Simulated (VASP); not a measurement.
Calculation: PBE GGA with D3 dispersion (Becke-Johnson damping), VASP's PBE PAW potentials (set 64) (plane waves; VASP).

VASP input:

POSCAR:
```
MoTe2 bilayer
1
    3.4338848195    -0.0000000000     0.0000000000
   -1.7169424097     2.9738315129     0.0000000000
   -0.0000000000    -0.0000000000    26.8255350184
Te Mo
4 2
Direct
  0.3333330000   0.6666670000   0.4405594338
  0.3333330000   0.6666670000   0.3050873976
  0.6666670000   0.3333330000   0.6949126024
  0.6666670000   0.3333330000   0.5594405662
  0.6666670000   0.3333330000   0.3728026154
  0.3333330000   0.6666670000   0.6271973846
```

**INCAR**
```
ALGO = Normal
EDIFF = 1E-6
EDIFFG = -0.02
ENCUT = 400
GGA = PE
IBRION = 2
ISIF = 2
ISMEAR = 0
IVDW = 12
LASPH = .TRUE.
LCHARG = .FALSE.
LMAXMIX = 4
LREAL = .FALSE.
LWAVE = .FALSE.
NELM = 100
NSW = 30
PREC = Accurate
SIGMA = 0.05
SYSTEM = MoTe2 bilayer
```

**KPOINTS**
```
Automatic mesh
0
Gamma
12 12 1
0 0 0
```

POTCAR, in this order: Te Mo_sv (PBE.64 set). Program: vasp_std.

The run wrote:

### OSZICAR
```
...
   5 F= -.38757428E+02 E0= -.38757428E+02  d E =-.138528E-03
       N       E                     dE             d eps       ncg     rms          rms(c)
DAV:   1    -0.357983693674E+02   -0.15224E-02   -0.11757E-01  1178   0.255E+00    0.137E-01
DAV:   2    -0.357988892959E+02   -0.51993E-03   -0.57937E-03  1346   0.445E-01    0.513E-02
DAV:   3    -0.357988620535E+02    0.27242E-04   -0.20066E-04  1436   0.819E-02    0.597E-02
DAV:   4    -0.357988643362E+02   -0.22827E-05   -0.20807E-05  1209   0.239E-02    0.373E-02
DAV:   5    -0.357988624355E+02    0.19007E-05   -0.91300E-06  1447   0.187E-02    0.204E-02
DAV:   6    -0.357988626672E+02   -0.23169E-06   -0.17159E-06   818   0.768E-03
   6 F= -.38757784E+02 E0= -.38757784E+02  d E =-.494449E-03
       N       E                     dE             d eps       ncg     rms          rms(c)
DAV:   1    -0.358006649276E+02   -0.18025E-02   -0.46960E-01  1178   0.509E+00    0.285E-01
DAV:   2    -0.358027456118E+02   -0.20807E-02   -0.23229E-02  1339   0.889E-01    0.965E-02
DAV:   3    -0.358026338511E+02    0.11176E-03   -0.86045E-04  1414   0.169E-01    0.116E-01
DAV:   4    -0.358026430843E+02   -0.92332E-05   -0.87461E-05  1375   0.496E-02    0.697E-02
DAV:   5    -0.358026369354E+02    0.61489E-05   -0.33227E-05  1466   0.356E-02    0.382E-02
DAV:   6    -0.358026376621E+02   -0.72668E-06   -0.67129E-06  1355   0.142E-02
   7 F= -.38758249E+02 E0= -.38758249E+02  d E =-.959439E-03
       N       E                     dE             d eps       ncg     rms          rms(c)
DAV:   1    -0.358012724248E+02    0.13645E-02   -0.18781E+00  1178   0.102E+01    0.569E-01
DAV:   2    -0.358096226527E+02   -0.83502E-02   -0.93143E-02  1346   0.178E+00    0.194E-01
DAV:   3    -0.358091723273E+02    0.45033E-03   -0.34528E-03  1421   0.338E-01    0.232E-01
DAV:   4    -0.358092084578E+02   -0.36131E-04   -0.35397E-04  1375   0.996E-02    0.140E-01
DAV:   5    -0.358091843804E+02    0.24077E-04   -0.13114E-04  1504   0.706E-02    0.771E-02
DAV:   6    -0.358091870888E+02   -0.27084E-05   -0.27248E-05  1455   0.283E-02    0.219E-02
DAV:   7    -0.358091860523E+02    0.10365E-05   -0.11105E-05  1306   0.167E-02    0.940E-03
DAV:   8    -0.358091863039E+02   -0.25160E-06   -0.17831E-06   893   0.699E-03
   8 F= -.38758212E+02 E0= -.38758212E+02  d E =-.922478E-03
       N       E                     dE             d eps       ncg     rms          rms(c)
DAV:   1    -0.358036353005E+02    0.55508E-02   -0.53095E-01  1178   0.541E+00    0.299E-01
DAV:   2    -0.358059872581E+02   -0.23520E-02   -0.26290E-02  1346   0.945E-01    0.104E-01
DAV:   3    -0.358058645055E+02    0.12275E-03   -0.97904E-04  1414   0.179E-01    0.124E-01
DAV:   4    -0.358058742739E+02   -0.97684E-05   -0.97677E-05  1368   0.522E-02    0.758E-02
DAV:   5    -0.358058684671E+02    0.58069E-05   -0.37707E-05  1450   0.379E-02    0.423E-02
DAV:   6    -0.358058695203E+02   -0.10532E-05   -0.82418E-06  1387   0.156E-02    0.128E-02
DAV:   7    -0.358058694884E+02    0.31823E-07   -0.28267E-06  1130   0.878E-03
   9 F= -.38758391E+02 E0= -.38758391E+02  d E =-.110088E-02
       N       E                     dE             d eps       ncg     rms          rms(c)
DAV:   1    -0.358060382796E+02   -0.16876E-03   -0.16827E-03  1178   0.315E-01    0.106E-02
DAV:   2    -0.358060457534E+02   -0.74739E-05   -0.78868E-05  1206   0.532E-02    0.525E-03
DAV:   3    -0.358060454872E+02    0.26620E-06   -0.14292E-06   822   0.816E-03
  10 F= -.38758427E+02 E0= -.38758427E+02  d E =-.364018E-04
       N       E                     dE             d eps       ncg     rms          rms(c)
DAV:   1    -0.358065070181E+02   -0.46126E-03   -0.15104E-02  1178   0.944E-01    0.319E-02
DAV:   2    -0.358065726364E+02   -0.65618E-04   -0.70281E-04  1178   0.159E-01    0.154E-02
DAV:   3    -0.358065700688E+02    0.25677E-05   -0.14231E-05  1433   0.245E-02    0.174E-02
DAV:   4    -0.358065702669E+02   -0.19808E-06   -0.19595E-06   961   0.718E-03
  11 F= -.38758533E+02 E0= -.38758533E+02  d E =-.142557E-03
       N       E                     dE             d eps       ncg     rms          rms(c)
DAV:   1    -0.358073537384E+02   -0.78367E-03   -0.60479E-02  1178   0.189E+00    0.650E-02
DAV:   2    -0.358076168393E+02   -0.26310E-03   -0.28277E-03  1178   0.319E-01    0.272E-02
DAV:   3    -0.358076062383E+02    0.10601E-04   -0.65455E-05  1463   0.515E-02    0.322E-02
DAV:   4    -0.358076072806E+02   -0.10423E-05   -0.82355E-06  1210   0.149E-02    0.172E-02
DAV:   5    -0.358076062589E+02    0.10216E-05   -0.63966E-06  1301   0.145E-02    0.106E-02
DAV:   6    -0.358076063825E+02   -0.12354E-06   -0.11654E-06   722   0.646E-03
  12 F= -.38758733E+02 E0= -.38758733E+02  d E =-.342173E-03
       N       E                     dE             d eps       ncg     rms          rms(c)
DAV:   1    -0.358086131832E+02   -0.10069E-02   -0.24167E-01  1178   0.377E+00    0.142E-01
DAV:   2    -0.358096743605E+02   -0.10612E-02   -0.11392E-02  1178   0.638E-01    0.515E-02
DAV:   3    -0.358096280955E+02    0.46265E-04   -0.28220E-04  1421   0.107E-01    0.637E-02
DAV:   4    -0.358096325206E+02   -0.44251E-05   -0.36050E-05  1311   0.312E-02    0.323E-02
DAV:   5    -0.358096288814E+02    0.36392E-05   -0.22324E-05  1549   0.268E-02    0.205E-02
DAV:   6    -0.358096293746E+02   -0.49323E-06   -0.41859E-06  1137   0.117E-02
  13 F= -.38759086E+02 E0= -.38759086E+02  d E =-.695256E-03
       N       E                     dE             d eps       ncg     rms          rms(c)
DAV:   1    -0.358094074445E+02    0.22144E-03   -0.96632E-01  1178   0.755E+00    0.281E-01
DAV:   2    -0.358136594783E+02   -0.42520E-02   -0.45633E-02  1178   0.128E+00    0.103E-01
DAV:   3    -0.358134730862E+02    0.18639E-03   -0.11360E-03  1421   0.214E-01    0.128E-01
DAV:   4    -0.358134907298E+02   -0.17644E-04   -0.14352E-04  1399   0.622E-02    0.657E-02
DAV:   5    -0.358134759231E+02    0.14807E-04   -0.88042E-05  1549   0.534E-02    0.414E-02
DAV:   6    -0.358134779003E+02   -0.19771E-05   -0.16845E-05  1318   0.235E-02    0.152E-02
DAV:   7    -0.358134783659E+02   -0.46568E-06   -0.52950E-06  1269   0.134E-02
  14 F= -.38759607E+02 E0= -.38759607E+02  d E =-.121623E-02
       N       E                     dE             d eps       ncg     rms          rms(c)
DAV:   1    -0.358039833133E+02    0.94946E-02   -0.38661E+00  1178   0.151E+01    0.569E-01
DAV:   2    -0.358211373394E+02   -0.17154E-01   -0.18383E-01  1199   0.256E+00    0.209E-01
DAV:   3    -0.358203746228E+02    0.76272E-03   -0.45440E-03  1428   0.429E-01    0.258E-01
DAV:   4    -0.358204450155E+02   -0.70393E-04   -0.58497E-04  1391   0.125E-01    0.133E-01
DAV:   5    -0.358203856354E+02    0.59380E-04   -0.34198E-04  1541   0.106E-01    0.839E-02
DAV:   6    -0.358203931811E+02   -0.75456E-05   -0.66073E-05  1311   0.466E-02    0.306E-02
DAV:   7    -0.358203950097E+02   -0.18286E-05   -0.22363E-05  1508   0.268E-02    0.986E-03
DAV:   8    -0.358203944702E+02    0.53945E-06   -0.64897E-06  1201   0.147E-02
  15 F= -.38759914E+02 E0= -.38759914E+02  d E =-.152379E-02
       N       E                     dE             d eps       ncg     rms          rms(c)
DAV:   1    -0.358182621478E+02    0.21329E-02   -0.17612E-01  1178   0.322E+00    0.121E-01
DAV:   2    -0.358190344706E+02   -0.77232E-03   -0.82808E-03  1199   0.544E-01    0.448E-02
DAV:   3    -0.358190022374E+02    0.32233E-04   -0.19862E-04  1419   0.898E-02    0.548E-02
DAV:   4    -0.358190052933E+02   -0.30559E-05   -0.26204E-05  1247   0.268E-02    0.279E-02
DAV:   5    -0.358190036471E+02    0.16462E-05   -0.16990E-05  1382   0.234E-02    0.176E-02
DAV:   6    -0.358190040566E+02   -0.40949E-06   -0.30273E-06  1081   0.100E-02
  16 F= -.38759930E+02 E0= -.38759930E+02  d E =-.153989E-02
```

### OUTCAR
```
------------------------ aborting loop because EDIFF is reached ----------------------------------------
 Edisp (eV)   -2.94093
  FORCE on cell =-STRESS in cart. coord.  units (eV):
  Direction    XX          YY          ZZ          XY          YZ          ZX
  --------------------------------------------------------------------------------------
  Total       2.59375     2.59375    -0.23944     0.00000     0.00000    -0.00000
  in kB      15.17008    15.17008    -1.40044     0.00000     0.00000    -0.00000
  external pressure =        9.65 kB  Pullay stress =        0.00 kB
  volume of cell :      273.94
      direct lattice vectors                 reciprocal lattice vectors
     3.433884819  0.000000000  0.000000000     0.291215359  0.168133264  0.000000000
    -1.716942410  2.973831513  0.000000000     0.000000000  0.336266529  0.000000000
     0.000000000  0.000000000 26.825535018     0.000000000  0.000000000  0.037277914
 POSITION                                       TOTAL-FORCE (eV/Angst)
 -----------------------------------------------------------------------------------
     -0.00000      1.98256     11.80444        -0.000000     -0.000000     -0.007478
     -0.00000      1.98256      8.11573        -0.000000      0.000000     -0.002436
      1.71694      0.99128     18.70980        -0.000000     -0.000000      0.002436
      1.71694      0.99128     15.02110         0.000000      0.000000      0.007478
      1.71694      0.99128      9.95857         0.000000     -0.000000      0.006377
     -0.00000      1.98256     16.86697         0.000000      0.000000     -0.006377
 -----------------------------------------------------------------------------------
    total drift:                               -0.000000      0.000000      0.000000
  FREE ENERGIE OF THE ION-ELECTRON SYSTEM (eV)
  ---------------------------------------------------
  free  energy   TOTEN  =       -38.7599304102 eV

  energy  without entropy=      -38.7599304102  energy(sigma->0) =      -38.75993041

 reached required accuracy - stopping structural energy minimisation
```
(Selected blocks of OUTCAR.)

### CONTCAR
```
MoTe2 bilayer
   1.00000000000000
     3.4338848194999998    0.0000000000000000    0.0000000000000000
    -1.7169424096999999    2.9738315128999999    0.0000000000000000
     0.0000000000000000    0.0000000000000000   26.8255350184000001
  Te              Mo
     4     2
Direct
     0.3333330000000032    0.6666669999999968    0.4400447474243016
     0.3333330000000032    0.6666669999999968    0.3025376054202858
     0.6666669999999968    0.3333330000000032    0.6974623945797143
     0.6666669999999968    0.3333330000000032    0.5599552525756984
     0.6666669999999968    0.3333330000000032    0.3712347143253989
     0.3333330000000032    0.6666669999999968    0.6287652856746013
```

The cell holds a wide vacuum, so values per volume refer to the whole cell.

The cell is a sheet with vacuum, built from a generated structure.
